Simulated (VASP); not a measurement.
## EuBrCl: single point with PBE+D3(BJ)+U

EuBrCl, a slab with vacuum:

```xyz
3
Lattice="4.4179 0.0000 0.0000 -2.2089 3.8260 0.0000 0.0000 0.0000 32.0000" Properties=species:S:1:pos:R:3 pbc="T T T"
Eu    0.0000    0.0000   16.0862
Cl    0.0000    2.5507   17.4741
Br    2.2089    1.2753   14.4397
```

The cell was built by a generator and needn't be a form met in nature.

```json
{
  "Program": "VASP 6.6.1",
  "Task": "single point",
  "Functional": "PBE",
  "Dispersion": "D3(BJ)",
  "Potentials or basis": "VASP PAW PBE potentials, release 64 (Eu, Cl, Br)",
  "Cutoff": "520 eV",
  "k mesh": "6 × 6 × 1",
  "Occupations": "gaussian, width 0.02 eV",
  "Spin": "collinear spin, typed start",
  "Starting moments": "[7.56, 0.0, 0.0] μB",
  "Hubbard terms": "Eu f U = 6.0 eV",
  "Dipole correction": "yes",
  "Further INCAR settings": "ALGO = Fast; EDIFF = 1e-06; NBANDS = 26"
}
```

* Largest force: 0.027 eV/Å
* Band gap on the k mesh: 3.16 eV, indirect (least direct gap 3.24 eV)
* Net moment: 7.00 μB per cell
* Site moments: Eu +6.74; Cl -0.02; Br -0.03 μB
* Valence electrons inside the program's atomic spheres: Eu 14.88; Cl 5.16; Br 4.91
* Dispersion energy per atom: -0.147 eV

Forces in eV/Å, atoms in the order of the input:
```
Eu   0.000  0.000  0.006
Cl   0.000  0.000  0.020
Br   0.000  0.000 -0.027
```

Levels at points of the mesh, in eV from the valence-band top:
Spin up:
| k point | band 16 | band 17 | band 18 | band 19 | band 20 | band 21 | band 22 | band 23 |
| --- | --- | --- | --- | --- | --- | --- | --- | --- |
| (0.00, 0.00, 0.00) | -0.16 | -0.02 | 0.00 | 0.00 | 3.25 | 3.93 | 3.93 | 4.57 |
| (0.50, 0.00, 0.00) | -0.21 | -0.19 | -0.09 | -0.08 | 3.16 | 4.88 | 5.45 | 5.73 |
Spin down:
| k point | band 10 | band 11 | band 12 | band 13 | band 14 | band 15 |
| --- | --- | --- | --- | --- | --- | --- |
| (0.00, 0.00, 0.00) | -2.18 | -1.97 | -1.97 | 3.49 | 4.64 | 4.64 |
| (0.50, 0.00, 0.00) | -2.57 | -2.21 | -2.20 | 3.68 | 5.54 | 5.89 |

Eigenvalues of the final occupation matrices:
```
    site  spin  trace                         eigenvalues
site 1 f     1   6.86  0.98 0.98 0.98 0.98 0.98 0.98 0.98
site 1 f     2   0.01  0.00 0.00 0.00 0.00 0.00 0.00 0.00
```

It took 20 min on 1 thread of Intel(R) Xeon(R) Platinum 8259CL CPU @ 2.50GHz (Skylake/Cascade Lake), on a shared host, peak memory 1 GiB.

Caveat: spin-orbit coupling is left out, which moves the levels of the heavy elements. The state reached can hang on the start; a lower one may exist.
